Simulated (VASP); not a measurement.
# YbAl3 (Pm-3m) in VASP: single point with PBEsol

Aim: the single point of YbAl3 with PBEsol.

Program: VASP 6.6.1. These are calculated values, not measurements. Logs are shortened: lines on timing, memory, paths and dates and some standing lists are left out, and cuts for length are marked.

### 1 The structure

Symmetry: Pm-3m, No. 221, cubic system. Conventional cell: a = 4.298 Å, b = 4.298 Å, c = 4.298 Å, α = 90.00°, β = 90.00°, γ = 90.00°. Yb (site symmetry m-3m) is surrounded by 12 Al at 3.04 Å. Around Al (site symmetry 4/mmm) lie 4 Yb at 3.04 Å and 8 Al at 3.04 Å.

The cell comes from a database or a generator and needn't be the stable form of this composition.

### 2 Single point, PBEsol

File INCAR:

```
SYSTEM = YbAl3
PREC     = Accurate       ! precision mode
ENCUT    = 520            ! plane-wave cutoff, eV
EDIFF    = 1E-6           ! SCF threshold, eV
ISMEAR   = 0              ! smearing method
SIGMA    = 0.05           ! smearing width, eV
LREAL    = .FALSE.        ! projectors in reciprocal space
LASPH    = .TRUE.         ! aspherical terms in the spheres
NELM     = 100            ! most SCF steps
ALGO     = Normal         ! electronic algorithm
ISIF     = 2              ! what is computed and relaxed
LWAVE    = .FALSE.        ! write WAVECAR
LCHARG   = .FALSE.        ! write CHGCAR
GGA      = PS             ! functional
NBANDS   = 24             ! bands
```

File KPOINTS:

```
Automatic mesh
0
G
  8 8 8
  0 0 0
```

File POSCAR:

```
YbAl3
1.0
    4.2977092540      0.0000000000      0.0000000000
    0.0000000000      4.2977092540      0.0000000000
    0.0000000000      0.0000000000      4.2977092540
Yb Al
1 3
Direct
    0.0000000000      0.0000000000      0.0000000000
    0.0000000000      0.5000000000      0.5000000000
    0.5000000000      0.5000000000      0.0000000000
    0.5000000000      0.0000000000      0.5000000000
```

Potentials or basis: VASP PAW PBE potentials, release 64 (Yb, Al).

The run is started by

```bash
cat potpaw_PBE.64/Yb/POTCAR potpaw_PBE.64/Al/POTCAR > POTCAR
mpirun -np 1 vasp_std > vasp.out
```

OUTCAR:

```text
SYSTEM = YbAl3
   PREC = Accurate
   ENCUT = 520
   EDIFF = 1E-6
   ISMEAR = 0
   LREAL = .FALSE.
   LASPH = .TRUE.
   NELM = 100
   ISIF = 2
   GGA = PS

 ion  position               nearest neighbor table
   1  0.000  0.000  0.000-   2 3.04   3 3.04   4 3.04   2 3.04   4 3.04   2 3.04   3 3.04   2 3.04
                             3 3.04   4 3.04   4 3.04   3 3.04
   2  0.000  0.500  0.500-   1 3.04   3 3.04   4 3.04   1 3.04   3 3.04   1 3.04   4 3.04   1 3.04
                             3 3.04   4 3.04   3 3.04   4 3.04
   3  0.500  0.500  0.000-   1 3.04   2 3.04   4 3.04   2 3.04   4 3.04   1 3.04   4 3.04   4 3.04
                             1 3.04   2 3.04   2 3.04   1 3.04
   4  0.500  0.000  0.500-   1 3.04   2 3.04   3 3.04   1 3.04   3 3.04   2 3.04   3 3.04   3 3.04
                             1 3.04   2 3.04   1 3.04   2 3.04

  LATTYP: Found a simple cubic cell.
 ALAT       =     4.2977092540

  Lattice vectors:

 A1 = (   4.2977092540,   0.0000000000,   0.0000000000)
 A2 = (   0.0000000000,   4.2977092540,   0.0000000000)
 A3 = (   0.0000000000,   0.0000000000,   4.2977092540)

Analysis of symmetry for initial positions (statically):
=====================================================================
 Subroutine PRICEL returns:
 Original cell was already a primitive cell.

 Routine SETGRP: Setting up the symmetry group for a
 simple cubic supercell.

 Subroutine GETGRP returns: Found 48 space group operations
 (whereof 48 operations were pure point group operations)
 out of a pool of 48 trial point group operations.

The static configuration has the point symmetry O_h .

Analysis of symmetry for dynamics (positions and initial velocities):
=====================================================================
 Subroutine PRICEL returns:
 Original cell was already a primitive cell.

 Routine SETGRP: Setting up the symmetry group for a
 simple cubic supercell.

 Subroutine GETGRP returns: Found 48 space group operations
 (whereof 48 operations were pure point group operations)
 out of a pool of 48 trial point group operations.

The dynamic configuration has the point symmetry O_h .

 Subroutine INISYM returns: Found 48 space group operations
 (whereof 48 operations are pure point group operations),
 and found     1 'primitive' translations

----------------------------------------------------------------------------------------

                                     Primitive cell

  volume of cell :      79.3800

[... 95 lines left out ...]
   NSW    =      0    number of steps for IOM
   IBRION =     -1    ionic relax: 0-MD 1-quasi-New 2-CG
   NFREE  =      0    steps in history (QN), initial steepest desc. (CG)
   ISIF   =      2    stress and relaxation
   ISYM   =      2    0-nonsym 1-usesym 2-fastsym
   POTIM  = 0.5000    time-step for ionic-motion
   TEBEG  =    0.0;   TEEND  =   0.0 temperature during run
   PSTRESS=    0.0 pullay stress
   NELECT =      33.0000    total number of electrons
   NUPDOWN=      -1.0000    fix difference up-down
   EMIN   =  10.00;   EMAX   =-10.00  energy-range for DOS
   EFERMI =   0.00;   METHOD = LEGACY
   ISMEAR =     0;   SIGMA  =   0.05  broadening in eV -4-tet -1-fermi 0-gaus
   EFERMI_NEDOS =   21; number of points for ismear=-14 and -15
   IALGO  =     38    algorithm
   IMIX   =      4    mixing-type and parameters
     AMIX     =   0.40;   BMIX     =  1.00
     AMIX_MAG =   1.60;   BMIX_MAG =  1.00
  volume/ion in A,a.u.               =      19.85       133.92
  Fermi-wavevector in a.u.,A,eV,Ry     =   1.221825  2.308915 20.311553  1.492857
  Thomas-Fermi vector in A             =   2.356994
   LORBIT       =      0    0 simple, 1 ext, 2 COOP (PROOUT), +10 PAW based schemes
   GGA     = PS    functional components
   LHFCALC =     F    Hartree Fock is set to
   AEXX    =    0.0000 exact exchange contribution
   IVDW    =     0    specifies the selected vdW correction
   LEPSILON=     F    determine dielectric tensor
   LRPA    =     F    only Hartree local field effects (RPA)
 non-spin polarized calculation
 Gauss-broadening in eV      SIGMA  =   0.05
  energy-cutoff  :      520.00
  volume of cell :       79.38
 maximum number of plane-waves:      2176
 NGX is ok and might be reduce to    32
   NGX = 15   NGY = 15   NGZ = 15

 number of electron      33.0000020 magnetization

 Free energy of the ion-electron system (eV)
  ---------------------------------------------------
  ext. energy  EPLUGINS =         0.00000000
  ---------------------------------------------------
  free energy    TOTEN  =       -17.60324667 eV

  energy without entropy =      -17.60045739  energy(sigma->0) =      -17.60185203

 E-fermi :   5.1833     XC(G=0): -10.3720

 val. band max:        5.1551700325   @ k =   0.3750   0.3750   0.1250
 cond. band min:       5.1998946146   @ k =   0.3750   0.3750   0.2500
 fundamental gap:      0.0447245821
 Fermi energy:         5.1833138434

 k-point     1 :       0.0000    0.0000    0.0000
  band No.  band energies     occupation
      1     -45.9204      2.00000
      2     -18.2096      2.00000
      3     -18.2096      2.00000
      4     -18.2096      2.00000
      5      -3.8105      2.00000
      6       2.9228      2.00000
[... 637 lines left out ...]
     23      10.4715      0.00000
     24      10.7619      0.00000

 [... further k-points ...]

------------------------ aborting loop because EDIFF is reached ----------------------------------------

  FORCE on cell =-STRESS in cart. coord.  units (eV):
  Direction    XX          YY          ZZ          XY          YZ          ZX
  --------------------------------------------------------------------------------------
  -------------------------------------------------------------------------------------
  Total       -2.3569920     -2.3569920     -2.3569920      0.0000000      0.0000000      0.0000000
  in kB      -47.5726769    -47.5726769    -47.5726769      0.0000000      0.0000000      0.0000000
  external PRESSURE =     -47.5726769 kB  Pullay stress =       0.0000000 kB

 VOLUME and BASIS-vectors are now :
 -----------------------------------------------------------------------------
  energy-cutoff  :      520.00
  volume of cell :       79.38
      direct lattice vectors                 reciprocal lattice vectors
     4.297709254  0.000000000  0.000000000     0.232682097  0.000000000  0.000000000
     0.000000000  4.297709254  0.000000000     0.000000000  0.232682097  0.000000000
     0.000000000  0.000000000  4.297709254     0.000000000  0.000000000  0.232682097

 POSITION                                       TOTAL-FORCE (eV/Angst)
 -----------------------------------------------------------------------------------
      0.00000      0.00000      0.00000         0.000000      0.000000      0.000000
      0.00000      2.14885      2.14885         0.000000      0.000000      0.000000
      2.14885      2.14885      0.00000         0.000000      0.000000      0.000000
      2.14885      0.00000      2.14885         0.000000      0.000000      0.000000
 -----------------------------------------------------------------------------------
    total drift:                                0.000000      0.000000      0.000000

  FREE ENERGIE OF THE ION-ELECTRON SYSTEM (eV)
  ---------------------------------------------------
  free  energy   TOTEN  =       -17.6032466706 eV

  energy  without entropy=      -17.6004573860  energy(sigma->0) =      -17.60185203
```

It took 73 s on 1 thread of AMD EPYC 9R45 (Zen 5), shared host; peak memory 0.19 GiB.

What came out:

| Quantity | Value |
| --- | --- |
| Free energy | -17.6032 eV |
| Pressure | -4.8 GPa |
| Band gap on the k mesh | none (metal or under the smearing width) |

Levels at points of the mesh, in eV from the Fermi level:
```
           k point  band 14  band 15  band 16  band 17  band 18  band 19
(0.00, 0.00, 0.00)    -0.38    -0.17    -0.17    -0.17     1.65     2.80
(0.50, 0.00, 0.00)    -0.39    -0.35    -0.35     0.73     1.68     1.68
(0.50, 0.50, 0.00)    -0.37    -0.34     0.13     0.13     1.58     1.91
(0.50, 0.50, 0.50)    -0.38    -0.35    -0.35    -0.35    -0.32     1.12
```

Caveat: the PAW data sets were made with another functional, which shifts forces and pressure a little; without U or exact exchange the f levels are misplaced, which can shift volumes. Spin polarisation is off, so any magnetic state and its effect on volume and gap are missing.
